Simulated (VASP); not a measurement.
All values below come from PBE GGA, VASP's PBE PAW potentials (set 64) (plane waves; VASP).

VASP input:

INCAR:
```
PREC  =  Accurate
NELM  =  100   ! most electronic steps
LORBIT  =  11
ENCUT  =  520   ! plane-wave cut-off (eV)
SIGMA  =  0.05
EDIFF  =  1E-7   ! SCF stop (eV)
LCHARG  =  .FALSE.
LMAXMIX  =  4   ! l cut-off of mixed one-centre charges
ISMEAR  =  0   ! Gaussian
ALGO  =  Normal   ! blocked Davidson
LREAL  =  .FALSE.   ! projection in real space or not
LASPH  =  .TRUE.   ! aspherical one-centre terms
LWAVE  =  .FALSE.
ICHARG  =  11
SYSTEM  =  Cd
GGA  =  PE   ! PBE
```

File KPOINTS:
```
k-points along high-symmetry lines
10
Line-mode
Reciprocal
  0.000000   0.000000   0.000000 ! GAMMA
 -0.000000   0.500000   0.000000 ! M

 -0.000000   0.500000   0.000000 ! M
 -0.333333   0.666667   0.000000 ! K

 -0.333333   0.666667   0.000000 ! K
  0.000000   0.000000   0.000000 ! GAMMA

  0.000000   0.000000   0.000000 ! GAMMA
  0.000000   0.000000   0.500000 ! A

  0.000000   0.000000   0.500000 ! A
 -0.000000   0.500000   0.500000 ! L

 -0.000000   0.500000   0.500000 ! L
 -0.333333   0.666667   0.500000 ! H

 -0.333333   0.666667   0.500000 ! H
  0.000000   0.000000   0.500000 ! A

 -0.000000   0.500000   0.500000 ! L
 -0.000000   0.500000   0.000000 ! M

 -0.333333   0.666667   0.500000 ! H
 -0.333333   0.666667   0.000000 ! K
```

POSCAR:
```
Cd
1
    1.5027504738    -2.6028404753     0.0000000000
    1.5027504738     2.6028404753    -0.0000000000
   -0.0000000000     0.0000000000     5.9330215487
Cd
2
Direct
  0.3333330000   0.6666670000   0.2500000000
  0.6666670000   0.3333330000   0.7500000000
```

POTCAR, in this order: Cd (PBE.64 set). Program: vasp_std. Read from the step before: CHGCAR.

The resulting files:

OUTCAR:
```
 ion  position               nearest neighbor table
   1  0.333  0.667  0.250-   2 3.44   2 3.44   2 3.44   2 3.44   2 3.44   2 3.44
   2  0.667  0.333  0.750-   1 3.44   1 3.44   1 3.44   1 3.44   1 3.44   1 3.44
  LATTYP: Found a hexagonal cell.
 ALAT       =     3.0055012105
 C/A-ratio  =     1.9740539541
 Subroutine PRICEL returns:
 Original cell was already a primitive cell.
 Subroutine GETGRP returns: Found 24 space group operations
The static configuration has the point symmetry D_3d.
 The point group associated with its full space group is D_6h.
The dynamic configuration has the point symmetry D_3d.
 Subroutine INISYM returns: Found 24 space group operations
   k-points           NKPTS =     90   k-points in BZ     NKDIM =     90   number of bands    NBANDS=     16
   number of dos      NEDOS =    301   number of ions     NIONS =      2
   total plane-waves  NPLWV =  27648
   dimension x,y,z NGX =    24 NGY =   24 NGZ =   48
   dimension x,y,z NGXF=    48 NGYF=   48 NGZF=   96
   ions per type =               2
   PREC   = accura    normal or accurate (medium, high low for compatibility)
   ISTART =      0    job   : 0-new  1-cont  2-samecut
   ICHARG =     11    charge: 1-file 2-atom 10-const
   ISPIN  =      1    spin polarized calculation?
   LNONCOLLINEAR =      F non collinear calculations
   LSORBIT =      F    spin-orbit coupling
   INIWAV =      1    electr: 0-lowe 1-rand  2-diag
   ENCUT  =  520.0 eV  38.22 Ry    6.18 a.u.   5.59  5.59 11.03*2*pi/ulx,y,z
   NELM   =    100;   NELMIN=  2; NELMDL= -5     # of ELM steps
   EDIFF  = 0.1E-06   stopping-criterion for ELM
   LREAL  =      F    real-space projection
   NLSPLINE    = F    spline interpolate recip. space projectors
   LMAXMIX     =    4 max onsite mixed and CHGCAR
   VOSKOWN=      0    Vosko Wilk Nusair interpolation
   EDIFFG = 0.1E-05   stopping-criterion for IOM
   NSW    =      0    number of steps for IOM
   NBLOCK =      1;   KBLOCK =      1    inner block; outer block
   IBRION =     -1    ionic relax: 0-MD 1-quasi-New 2-CG
   NFREE  =      0    steps in history (QN), initial steepest desc. (CG)
   ISIF   =      2    stress and relaxation
   ISYM   =      2    0-nonsym 1-usesym 2-fastsym
   TEIN   =    0.0    initial temperature
   TEBEG  =    0.0;   TEEND  =   0.0 temperature during run
   SMASS  =  -3.00    Nose mass-parameter (am)
   PSTRESS=    0.0 pullay stress
   NELECT =      24.0000    total number of electrons
   EFERMI =   0.00;   METHOD = LEGACY
   ISMEAR =     0;   SIGMA  =   0.05  broadening in eV -4-tet -1-fermi 0-gaus
   IALGO  =     38    algorithm
   LDIAG  =      T    sub-space diagonalisation (order eigenvalues)
   IMIX   =      4    mixing-type and parameters
     AMIX     =   0.40;   BMIX     =  1.00
     AMIX_MAG =   1.60;   BMIX_MAG =  1.00
     AMIN     =   0.10
   GGA     = PE    functional components
   VOSKOWN =     0    Vosko Wilk Nusair interpolation
   LHFCALC =     F    Hartree Fock is set to
   LHFONE  =     F    Hartree Fock one center treatment
   AEXX    =    0.0000 exact exchange contribution
   IVDW    =     0    specifies the selected vdW correction
   LEPSILON=     F    determine dielectric tensor
   LRPA    =     F    only Hartree local field effects (RPA)
  energy-cutoff  :      520.00
  volume of cell :       46.41
      direct lattice vectors                 reciprocal lattice vectors
     1.502750474 -2.602840475  0.000000000     0.332723236 -0.192097827  0.000000000
     1.502750474  2.602840475  0.000000000     0.332723236  0.192097827  0.000000000
     0.000000000  0.000000000  5.933021549     0.000000000  0.000000000  0.168548183
 k-point     1 :   0.0000 0.0000 0.0000  plane waves:    1271
 k-point     2 :   0.0000 0.0556 0.0000  plane waves:    1273
 k-point     3 :   0.0000 0.1111 0.0000  plane waves:    1271
 k-point     4 :   0.0000 0.1667 0.0000  plane waves:    1260
 k-point     5 :   0.0000 0.2222 0.0000  plane waves:    1244
 k-point     6 :   0.0000 0.2778 0.0000  plane waves:    1246
 k-point     7 :   0.0000 0.3333 0.0000  plane waves:    1242
 k-point     8 :   0.0000 0.3889 0.0000  plane waves:    1238
...
```

### OSZICAR
```
       N       E                     dE             d eps       ncg     rms          rms(c)
DAV:   1     0.165711799789E+03    0.16571E+03   -0.13378E+04  2880   0.148E+03
DAV:   2     0.301140888380E+01   -0.16270E+03   -0.15906E+03  2944   0.370E+02
DAV:   3    -0.477995753448E+00   -0.34894E+01   -0.34752E+01  3504   0.642E+01
DAV:   4    -0.482171252347E+00   -0.41755E-02   -0.41754E-02  3320   0.200E+00
DAV:   5    -0.482185329538E+00   -0.14077E-04   -0.14077E-04  3488   0.105E-01
DAV:   6    -0.482185408480E+00   -0.78942E-07   -0.78727E-07  3408   0.713E-03
   1 F= -.48218541E+00 E0= -.48042789E+00  d E =-.351503E-02
```

OUTCAR:
```
 val. band max:        2.7132837457   @ k =   0.0000   0.5000   0.3889

 cond. band min:       2.7332818590   @ k =  -0.3333   0.6667   0.0000



 k-point     1 :       0.0000    0.0000    0.0000
  band No.  band energies     occupation
      1      -7.2019      2.00000
      2      -7.0303      2.00000
      3      -6.6444      2.00000
      4      -6.6444      2.00000
      5      -6.6107      2.00000
      6      -6.6107      2.00000
      7      -6.1267      2.00000
      8      -6.1267      2.00000
      9      -5.9585      2.00000
     10      -5.9585      2.00000
     11      -5.8844      2.00000
     12      -1.0452      2.00000
     13      -0.3734      2.00000
     14      11.4916      0.00000
     15      15.6051      0.00000
     16      17.1010      0.00000

 k-point     2 :       0.0000    0.0556    0.0000
  band No.  band energies     occupation
      1      -7.1708      2.00000
      2      -7.0021      2.00000
      3      -6.6557      2.00000
      4      -6.6214      2.00000
      5      -6.6174      2.00000
      6      -6.5843      2.00000
      7      -6.1486      2.00000
      8      -6.1351      2.00000
      9      -5.9949      2.00000
     10      -5.9590      2.00000
     11      -5.8193      2.00000
     12      -0.9984      2.00000
     13      -0.2611      2.00000
     14      11.5890      0.00000
     15      15.6115      0.00000
     16      15.8169      0.00000

 k-point     3 :       0.0000    0.1111    0.0000
  band No.  band energies     occupation
      1      -7.0917      2.00000
      2      -6.9356      2.00000
      3      -6.6839      2.00000
      4      -6.6425      2.00000
      5      -6.5388      2.00000
      6      -6.5078      2.00000
      7      -6.2173      2.00000
      8      -6.1584      2.00000
      9      -6.0877      2.00000
     10      -5.9615      2.00000
     11      -5.6108      2.00000
     12      -0.8529      2.00000
     13       0.0646      2.00000
     14      11.8732      0.00000
...
```

The density is held fixed in this step, so its total energy and stress have no physical meaning. Cd is a metal: the "val. band max" and "cond. band min" in the log are only the highest filled and lowest empty levels among the sampled k-points, and their distance is no band gap.

The compound is Cd in the hcp structure. It was relaxed first, which changed the volume by +7 %.
